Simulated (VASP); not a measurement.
Calculation: PBEsol GGA, VASP's PBE PAW potentials (set 64) (plane waves; VASP 6.6.1).

Input for VASP

**INCAR**
```
! general
SYSTEM  = InSb
PREC    = Accurate
ENCUT   = 500
LREAL   = .FALSE.
LASPH   = .TRUE.

! electronic loop
EDIFF   = 1E-6
NELM    = 100
ALGO    = Normal
LMAXMIX = 4

! smearing
ISMEAR  = 0
SIGMA   = 0.05

! functional
GGA     = PS

! ions
IBRION  = 2
NSW     = 40
ISIF    = 3
EDIFFG  = -0.02
PSTRESS = 50

! output
LWAVE   = .FALSE.
LCHARG  = .FALSE.
```

### POSCAR
```
InSb
1.0
  0.0000000000   3.1606299158   3.1606299158
  3.1606299158   0.0000000000   3.1606299158
  3.1606299158   3.1606299158   0.0000000000
In Sb
1 1
Direct
  0.0000000000   0.0000000000   0.0000000000
  0.2500000000   0.2500000000   0.2500000000
```

**KPOINTS**
```
Automatic mesh
0
Gamma
7 7 7
0 0 0
```

POTCAR, in this order: In_d Sb (PBE.64 set). Program: vasp_std.

Output

**OUTCAR**
```
 ion  position               nearest neighbor table
   1  0.000  0.000  0.000-   2 2.74   2 2.74   2 2.74   2 2.74
   2  0.250  0.250  0.250-   1 2.74   1 2.74   1 2.74   1 2.74
  LATTYP: Found a face centered cubic cell.
 ALAT       =     6.3212598316
 Subroutine PRICEL returns:
 Original cell was already a primitive cell.
 Subroutine GETGRP returns: Found 24 space group operations
The static configuration has the point symmetry T_d .
The dynamic configuration has the point symmetry T_d .
 Subroutine INISYM returns: Found 24 space group operations
 Subroutine IBZKPT returns following result:
 Found     20 irreducible k-points:

 Following reciprocal coordinates:
            Coordinates               Weight
  0.000000  0.000000  0.000000      1.000000
  0.142857  0.000000  0.000000      8.000000
  0.285714  0.000000  0.000000      8.000000
  0.428571  0.000000  0.000000      8.000000
  0.142857  0.142857  0.000000      6.000000
  0.285714  0.142857  0.000000     24.000000
  0.428571  0.142857  0.000000     24.000000
 -0.428571  0.142857  0.000000     24.000000
 -0.285714  0.142857  0.000000     24.000000
 -0.142857  0.142857  0.000000     12.000000
  0.285714  0.285714  0.000000      6.000000
  0.428571  0.285714  0.000000     24.000000
 -0.428571  0.285714  0.000000     24.000000
 -0.285714  0.285714  0.000000     12.000000
  0.428571  0.428571  0.000000      6.000000
 -0.428571  0.428571  0.000000     12.000000
  0.428571  0.285714  0.142857     24.000000
 -0.428571  0.285714  0.142857     48.000000
 -0.428571  0.428571  0.142857     24.000000
 -0.285714  0.428571  0.142857     24.000000
   k-points           NKPTS =     20   k-points in BZ     NKDIM =     20   number of bands    NBANDS=     13
   number of dos      NEDOS =    301   number of ions     NIONS =      2
   total plane-waves  NPLWV =  46656
   dimension x,y,z NGX =    36 NGY =   36 NGZ =   36
   dimension x,y,z NGXF=    72 NGYF=   72 NGZF=   72
   ions per type =               1   1
   PREC   = accura    normal or accurate (medium, high low for compatibility)
   ISTART =      0    job   : 0-new  1-cont  2-samecut
   ICHARG =      2    charge: 1-file 2-atom 10-const
   ISPIN  =      1    spin polarized calculation?
   LNONCOLLINEAR =      F non collinear calculations
   LSORBIT =      F    spin-orbit coupling
   INIWAV =      1    electr: 0-lowe 1-rand  2-diag
   ENCUT  =  500.0 eV  36.75 Ry    6.06 a.u.   8.15  8.15  8.15*2*pi/ulx,y,z
   NELM   =    100;   NELMIN=  2; NELMDL= -5     # of ELM steps
   EDIFF  = 0.1E-05   stopping-criterion for ELM
   LREAL  =      F    real-space projection
   NLSPLINE    = F    spline interpolate recip. space projectors
   LMAXMIX     =    4 max onsite mixed and CHGCAR
   VOSKOWN=      0    Vosko Wilk Nusair interpolation
   EDIFFG = -.2E-01   stopping-criterion for IOM
   NSW    =     40    number of steps for IOM
   NBLOCK =      1;   KBLOCK =     40    inner block; outer block
   IBRION =      2    ionic relax: 0-MD 1-quasi-New 2-CG
   NFREE  =      1    steps in history (QN), initial steepest desc. (CG)
   ISIF   =      3    stress and relaxation
   ISYM   =      2    0-nonsym 1-usesym 2-fastsym
   TEIN   =    0.0    initial temperature
   TEBEG  =    0.0;   TEEND  =   0.0 temperature during run
   SMASS  =  -3.00    Nose mass-parameter (am)
   PSTRESS=   50.0 pullay stress
   NELECT =      18.0000    total number of electrons
   EFERMI =   0.00;   METHOD = LEGACY
   ISMEAR =     0;   SIGMA  =   0.05  broadening in eV -4-tet -1-fermi 0-gaus
   IALGO  =     38    algorithm
   LDIAG  =      T    sub-space diagonalisation (order eigenvalues)
   IMIX   =      4    mixing-type and parameters
     AMIX     =   0.40;   BMIX     =  1.00
     AMIX_MAG =   1.60;   BMIX_MAG =  1.00
...
```

**OSZICAR**
```
       N       E                     dE             d eps       ncg     rms          rms(c)
DAV:   1     0.111215168007E+03    0.11122E+03   -0.79708E+03   520   0.137E+03
DAV:   2    -0.412053013639E+00   -0.11163E+03   -0.10868E+03   535   0.309E+02
DAV:   3    -0.757035633020E+01   -0.71583E+01   -0.70508E+01   700   0.849E+01
DAV:   4    -0.776081566221E+01   -0.19046E+00   -0.19041E+00   627   0.161E+01
DAV:   5    -0.776828236190E+01   -0.74667E-02   -0.74665E-02   758   0.263E+00    0.461E+00
DAV:   6    -0.763114824098E+01    0.13713E+00   -0.21642E-01   708   0.923E+00    0.262E+00
DAV:   7    -0.760175490521E+01    0.29393E-01   -0.92685E-02   708   0.381E+00    0.685E-01
DAV:   8    -0.760083228501E+01    0.92262E-03   -0.93161E-03   716   0.141E+00    0.341E-01
DAV:   9    -0.760117915773E+01   -0.34687E-03   -0.79953E-04   580   0.293E-01    0.757E-02
DAV:  10    -0.760118646896E+01   -0.73112E-05   -0.37068E-05   693   0.500E-02    0.419E-02
DAV:  11    -0.760120575597E+01   -0.19287E-04   -0.30477E-05   565   0.520E-02    0.218E-02
DAV:  12    -0.760120629801E+01   -0.54204E-06   -0.81721E-07   415   0.833E-03
   1 F= -.56305524E+01 E0= -.56305440E+01  d E =-.563055E+01
```

OUTCAR:
```
------------------------ aborting loop because EDIFF is reached ----------------------------------------
  FORCE on cell =-STRESS in cart. coord.  units (eV):
  Direction    XX          YY          ZZ          XY          YZ          ZX
  --------------------------------------------------------------------------------------
  Total        1.9464153      1.9464153      1.9464153      0.0000000      0.0000000     -0.0000000
  in kB       49.3850113     49.3850113     49.3850113      0.0000000      0.0000000     -0.0000000
  external PRESSURE =      -0.6149887 kB  Pullay stress =      50.0000000 kB
  volume of cell :       63.15
      direct lattice vectors                 reciprocal lattice vectors
     0.000000000  3.160629916  3.160629916    -0.158196313  0.158196313  0.158196313
     3.160629916  0.000000000  3.160629916     0.158196313 -0.158196313  0.158196313
     3.160629916  3.160629916  0.000000000     0.158196313  0.158196313 -0.158196313
  FREE ENERGIE OF THE ION-ELECTRON SYSTEM (eV)
  ---------------------------------------------------
  free  energy   TOTEN  =        -7.6012062980 eV

  energy  without entropy=       -7.6011895421  energy(sigma->0) =       -7.60119792
  enthalpy is  TOTEN    =        -5.6305523989 eV   P V=        1.9706538991

 reached required accuracy - stopping structural energy minimisation
```
(Selected blocks of OUTCAR.)

The structure was generated: InSb was put into the zinc blende type (F-43m), which need not be its known phase. It was relaxed first under an external pressure of 5 GPa.
